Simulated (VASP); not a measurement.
Computed with PBEsol GGA, VASP's PBE PAW potentials (set 64) (plane waves; VASP).

VASP ran on this input.

### INCAR
```
SYSTEM  =  FeCo
PREC  =  Accurate; ENCUT  =  400; LREAL  =  .FALSE.
LASPH  =  .TRUE.; ICHARG  =  11
EDIFF  =  1E-7; NELM  =  100; ALGO  =  Normal
LMAXMIX  =  4
ISMEAR  =  0; SIGMA  =  0.05
GGA  =  PS
MAGMOM  =  2.7 1.8
ISPIN  =  2
LWAVE  =  .FALSE.; LCHARG  =  .FALSE.; LORBIT  =  11
```

### POSCAR
```
FeCo
1.0
  2.7980810810   0.0000000000   0.0000000000
  0.0000000000   2.7980810810   0.0000000000
  0.0000000000   0.0000000000   2.7980810810
Fe Co
1 1
direct
  0.0000000000   0.0000000000   0.0000000000
  0.5000000000   0.5000000000   0.5000000000
```

File KPOINTS:
```
k-points along high-symmetry lines
15
Line-mode
Reciprocal
  0.000000   0.000000   0.000000 ! GAMMA
  0.000000   0.500000   0.000000 ! X

  0.000000   0.500000   0.000000 ! X
  0.500000   0.500000   0.000000 ! M

  0.500000   0.500000   0.000000 ! M
  0.000000   0.000000   0.000000 ! GAMMA

  0.000000   0.000000   0.000000 ! GAMMA
  0.500000   0.500000   0.500000 ! R

  0.500000   0.500000   0.500000 ! R
  0.000000   0.500000   0.000000 ! X

  0.500000   0.500000   0.500000 ! R
  0.500000   0.500000   0.000000 ! M
```

POTCAR, in this order: Fe Co (PBE.64 set). Program: vasp_std. Read from the step before: CHGCAR.

The resulting files:

OSZICAR:
```
       N       E                     dE             d eps       ncg     rms          rms(c)
DAV:   1     0.694905362245E+02    0.69491E+02   -0.69722E+03  5272   0.134E+03
DAV:   2    -0.146189124941E+02   -0.84109E+02   -0.78404E+02  5040   0.246E+02
DAV:   3    -0.164509376313E+02   -0.18320E+01   -0.17902E+01  5850   0.507E+01
DAV:   4    -0.164732717161E+02   -0.22334E-01   -0.22330E-01  7038   0.438E+00
DAV:   5    -0.164735449160E+02   -0.27320E-03   -0.27319E-03  5764   0.420E-01
DAV:   6    -0.164735591339E+02   -0.14218E-04   -0.14217E-04  7406   0.592E-02
DAV:   7    -0.164735592712E+02   -0.13729E-06   -0.13831E-06  4854   0.578E-03
DAV:   8    -0.164735592729E+02   -0.17235E-08   -0.13134E-08  3874   0.912E-04
   1 F= -.16473559E+02 E0= -.16472010E+02  d E =-.309801E-02  mag=     4.4214
```

### OUTCAR
```



 magnetization (x)

# of ion       s       p       d       tot
------------------------------------------
    1        0.003  -0.011   2.715   2.707
    2        0.002  -0.029   1.852   1.825
--------------------------------------------------
tot          0.005  -0.040   4.567   4.532
```
(Selected blocks of OUTCAR.)

**OUTCAR**
```
 val. band max:        8.3042649903   @ k =   0.4643   0.5000   0.0000

 cond. band min:       8.3090656297   @ k =   0.4643   0.4643   0.0000



 spin component 1

 k-point     1 :       0.0000    0.0000    0.0000
  band No.  band energies     occupation
      1      -0.8696      1.00000
      2       2.8843      1.00000
      3       2.8843      1.00000
      4       5.3581      1.00000
      5       5.3581      1.00000
      6       5.3581      1.00000
      7       6.5984      1.00000
      8       6.5984      1.00000
      9       7.7408      1.00000
     10       7.7408      1.00000
     11       7.7408      1.00000
     12      17.8747      0.00000
     13      17.8747      0.00000
     14      17.8747      0.00000

 k-point     2 :       0.0000    0.0357    0.0000
  band No.  band energies     occupation
      1      -0.8426      1.00000
      2       2.8956      1.00000
      3       2.8956      1.00000
      4       5.3578      1.00000
      5       5.3578      1.00000
      6       5.3652      1.00000
      7       6.5868      1.00000
      8       6.6030      1.00000
      9       7.7183      1.00000
     10       7.7183      1.00000
     11       7.7330      1.00000
     12      17.6592      0.00000
     13      17.9255      0.00000
     14      17.9255      0.00000

 k-point     3 :       0.0000    0.0714    0.0000
  band No.  band energies     occupation
      1      -0.7616      1.00000
      2       2.9290      1.00000
      3       2.9300      1.00000
      4       5.3572      1.00000
      5       5.3572      1.00000
      6       5.3867      1.00000
      7       6.5521      1.00000
      8       6.6167      1.00000
      9       7.6532      1.00000
     10       7.6532      1.00000
     11       7.7097      1.00000
     12      17.0898      0.00000
     13      18.0761      0.00000
     14      18.0761      0.00000

 k-point     4 :       0.0000    0.1071    0.0000
...
```

The density is held fixed in this step, so its total energy and stress have no physical meaning.

The structure was generated: FeCo was put into the CsCl type (Pm-3m), which need not be its known phase. It was relaxed first, which changed the volume by +7 %.
